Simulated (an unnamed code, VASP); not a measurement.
# MoS2 in two plane-wave programs, part 2 of 2

One calculation is typed for both programs; each brings its own data sets. How far apart do they land? The cell is taken from a series of runs on this material, whose earlier steps may have relaxed, scaled, displaced or heated it; both programs get it as it stands.

VASP 6.6.1 and the unnamed code.

So far: Set-up; the unnamed code: zone-centre phonons, PBEsol; VASP: zone-centre phonons, PBEsol.

## Step 3: VASP: zone-centre phonons, PBEsol (continued)

Level of this step: PBEsol, no spin polarisation; plane waves and PAW (Mo_sv, S) (VASP).

Numbers of over 12 decimals in the logs are rounded to 6 here.

Parts of OUTCAR (step 3):

```text
ion  position               nearest neighbor table
   1  0.333  0.667  0.333-   2 2.43   2 2.43   2 2.43   3 2.43   3 2.43   3 2.43
   2  0.667  0.333  0.384-   1 2.43   1 2.43   1 2.43
   3  0.667  0.333  0.283-   1 2.43   1 2.43   1 2.43

  LATTYP: Found a hexagonal cell.
 ALAT       =     3.2976300674
 C/A-ratio  =     9.0974425229

 Subroutine GETGRP returns: Found 12 space group operations
 (whereof  6 operations were pure point group operations)

The static configuration has the point symmetry C_3v.
 The point group associated with its full space group is D_3h.

 Found     19 irreducible k-points:

   k-points           NKPTS =     19   k-points in BZ     NKDIM =     19   number of bands    NBANDS=     19

   dimension x,y,z NGX =    24 NGY =   24 NGZ =  224
   dimension x,y,z NGXF=    48 NGYF=   48 NGZF=  448

   ENCUT  =  500.0 eV  36.75 Ry    6.06 a.u.   6.01  6.01 54.70*2*pi/ulx,y,z

   NELECT =      26.0000    total number of electrons

 k-points in reciprocal lattice and weights: Automatic mesh
   0.00000000  0.00000000  0.00000000       0.007
   0.08333333 -0.00000000  0.00000000       0.042
   0.16666667  0.00000000  0.00000000       0.042
   0.25000000 -0.00000000  0.00000000       0.042
   0.33333333  0.00000000  0.00000000       0.042
   0.41666667 -0.00000000  0.00000000       0.042
   0.50000000 -0.00000000  0.00000000       0.021
   0.08333333  0.08333333  0.00000000       0.042
   0.16666667  0.08333333  0.00000000       0.083
[...]
0.33333333  0.25000000  0.00000000       0.083
   0.33333333  0.33333333  0.00000000       0.014

 average (electrostatic) potential at core
       1 -85.0978       2 -94.8568       3 -94.8568

  Total       -4.2395723     -4.2395723     -0.0157733      0.0000000      0.0000000     -0.0000000
  in kB      -24.0423475    -24.0423475     -0.0894491      0.0000000      0.0000000     -0.0000000
  external PRESSURE =     -16.0580481 kB  Pullay stress =       0.0000000 kB

  energy-cutoff  :      500.00
  volume of cell :      282.52
      direct lattice vectors                 reciprocal lattice vectors
     3.297630067  0.000000000  0.000000000     0.303248084  0.175080363  0.000000000
    -1.648815034  2.855831411  0.000000000     0.000000000  0.350160726  0.000000000
     0.000000000  0.000000000 30.000000000     0.000000000  0.000000000  0.033333333

 POSITION                                       TOTAL-FORCE (eV/Angst)
 -----------------------------------------------------------------------------------
     -0.00000      1.90389     10.00000         0.000000      0.000000      0.000000
      1.64882      0.95194     11.50819        -0.000000     -0.000000      0.002591
      1.64882      0.95194      8.49181        -0.000000     -0.000000     -0.002591
 -----------------------------------------------------------------------------------
    total drift:                                0.000001     -0.000000      0.000004

 Eigenvectors and eigenvalues of the dynamical matrix
 ----------------------------------------------------

   1 f  =   13.377913 THz    84.055903 2PiTHz  446.239129 cm-1    55.326576 meV
             X         Y         Z           dx          dy          dz
     -0.000000  1.903888 10.000000     0.000000   -0.000000   -0.632722
      1.648815  0.951944 11.508194    -0.000000    0.000000    0.547569
      1.648815  0.951944  8.491806    -0.000000    0.000000    0.547569

   2 f  =   11.955074 THz    75.115946 2PiTHz  398.778348 cm-1    49.442191 meV
             X         Y         Z           dx          dy          dz
     -0.000000  1.903888 10.000000     0.000000   -0.000000   -0.000000
      1.648815  0.951944 11.508194    -0.000000    0.000000    0.707107
      1.648815  0.951944  8.491806    -0.000000   -0.000000   -0.707107

   3 f  =   10.734508 THz    67.446902 2PiTHz  358.064638 cm-1    44.394337 meV
             X         Y         Z           dx          dy          dz
     -0.000000  1.903888 10.000000    -0.000003    0.633346    0.000000
      1.648815  0.951944 11.508194     0.000003   -0.547208    0.000000
      1.648815  0.951944  8.491806     0.000003   -0.547208    0.000000

   4 f  =   10.734508 THz    67.446902 2PiTHz  358.064638 cm-1    44.394337 meV
             X         Y         Z           dx          dy          dz
     -0.000000  1.903888 10.000000     0.633346    0.000003    0.000000
      1.648815  0.951944 11.508194    -0.547208   -0.000003   -0.000000
      1.648815  0.951944  8.491806    -0.547208   -0.000003    0.000000

   5 f  =    8.051731 THz    50.590520 2PiTHz  268.576845 cm-1    33.299270 meV
             X         Y         Z           dx          dy          dz
     -0.000000  1.903888 10.000000     0.000000    0.000000    0.000000
      1.648815  0.951944 11.508194    -0.000006    0.707107    0.000000
      1.648815  0.951944  8.491806     0.000006   -0.707107    0.000000

   6 f  =    8.051731 THz    50.590520 2PiTHz  268.576845 cm-1    33.299270 meV
             X         Y         Z           dx          dy          dz
     -0.000000  1.903888 10.000000    -0.000000    0.000000   -0.000000
      1.648815  0.951944 11.508194    -0.707107   -0.000006    0.000000
      1.648815  0.951944  8.491806     0.707107    0.000006   -0.000000

   7 f/i=    0.004199 THz     0.026384 2PiTHz    0.140071 cm-1     0.017367 meV
             X         Y         Z           dx          dy          dz
     -0.000000  1.903888 10.000000    -0.000000   -0.000000    0.774379
      1.648815  0.951944 11.508194    -0.000000   -0.000000    0.447402
      1.648815  0.951944  8.491806    -0.000000   -0.000000    0.447402

   8 f/i=    0.005278 THz     0.033165 2PiTHz    0.176068 cm-1     0.021830 meV
             X         Y         Z           dx          dy          dz
     -0.000000  1.903888 10.000000    -0.271540    0.724665    0.000000
      1.648815  0.951944 11.508194    -0.157142    0.419368    0.000000
      1.648815  0.951944  8.491806    -0.157142    0.419368    0.000000

   9 f/i=    0.005278 THz     0.033165 2PiTHz    0.176068 cm-1     0.021830 meV
             X         Y         Z           dx          dy          dz
     -0.000000  1.903888 10.000000    -0.724665   -0.271540   -0.000000
      1.648815  0.951944 11.508194    -0.419368   -0.157142   -0.000000
      1.648815  0.951944  8.491806    -0.419368   -0.157142   -0.000000

 ELASTIC MODULI CONTR FROM IONIC RELAXATION (kBar)
 Direction    XX          YY          ZZ          XY          YZ          ZX
 --------------------------------------------------------------------------------
 XX         -55.8668    -42.0841   -153.8534      0.0000      0.0000      0.0000
 YY         -42.0841    -55.8668   -153.8534      0.0000     -0.0000     -0.0000
 ZZ        -153.8534   -153.8534   -483.3215      0.0000      0.0000      0.0000
 XY           0.0000      0.0000      0.0000     -6.8913      0.0000     -0.0000
 YZ           0.0000     -0.0000      0.0000      0.0000   -240.3911     -0.0000
 ZX           0.0000     -0.0000      0.0000     -0.0000     -0.0000   -186.0627
 --------------------------------------------------------------------------------
```

This run has no spin polarisation, so a moment on Mo, if there is one, isn't seen. The gap is read on the k-mesh alone, so it is an upper bound where the band edges lie off the mesh. The PAW data sets were made with PBE, which is usual practice but a small mismatch for other functionals.

## Step 4: Differences

Known differences besides the potentials themselves: fixed occupations in the unnamed code, narrow Gaussian smearing in VASP; the unnamed code cuts the interaction across the vacuum, VASP repeats the sheet without a dipole correction; the cutoff is 420 eV in the unnamed code and 500 eV in VASP; the unnamed code makes its cores anew for this functional, VASP keeps those of its PBE data sets. Total energies have different zeros and are not compared.

The two programs side by side:

```
                  quantity  unnamed  VASP  difference
optical mode 1 to 2 (cm⁻¹)   268.9  268.6     +0.12 %
optical mode 3 to 4 (cm⁻¹)   358.1  358.1     +0.02 %
     optical mode 5 (cm⁻¹)   399.0  398.8     +0.07 %
     optical mode 6 (cm⁻¹)   446.2  446.2     -0.02 %
```

Modes are paired by rising frequency, not by their patterns, so a pair may set unlike modes beside each other; they are those without the splitting of longitudinal modes. Where the cell holds vacuum, a pressure given here is an average over it and none of the material.

## Step 5: Results

| Item | Value |
| --- | --- |
| r.m.s. difference of the optical zone-centre modes, each program's sorted by frequency (zone-centre phonons, PBEsol) | 0.22 cm⁻¹ |

In words: The r.m.s. difference of the optical zone-centre modes, each program's sorted by frequency is 0.22 cm⁻¹ (zone-centre phonons, PBEsol). How closely two codes agree says nothing of how well the functional describes the real material.

What the underlying runs cost (DFPT phonons, PBEsol, MoS2, 3 atoms, k-mesh 12×12×1), on shared hosts:

| program | cutoff | hardware | wall time |
| --- | --- | --- | --- |
| VASP | 500 eV | 2 MPI ranks of Intel Xeon Platinum 8375C at 2.90GHz (Ice Lake) | not given |
| unnamed code | 420 eV | 4 threads of Intel Xeon Platinum 8488C (Sapphire Rapids) | 21 s |

[Lines on the potential files, build, host, timing and source positions are cut from VASP's logs without a mark.]

[Logs are printed without paths, hosts, clocks, repeated set-up lines and the standing remarks that a program may print on its own settings, such as how far it seeks lower states.]

[Hosts, paths, dates, database ids (printed as entryN), source tags and the programs' standing remarks are cut or masked in the printed files.]

[VASP runs that did not converge can be left out without a line of their own.]
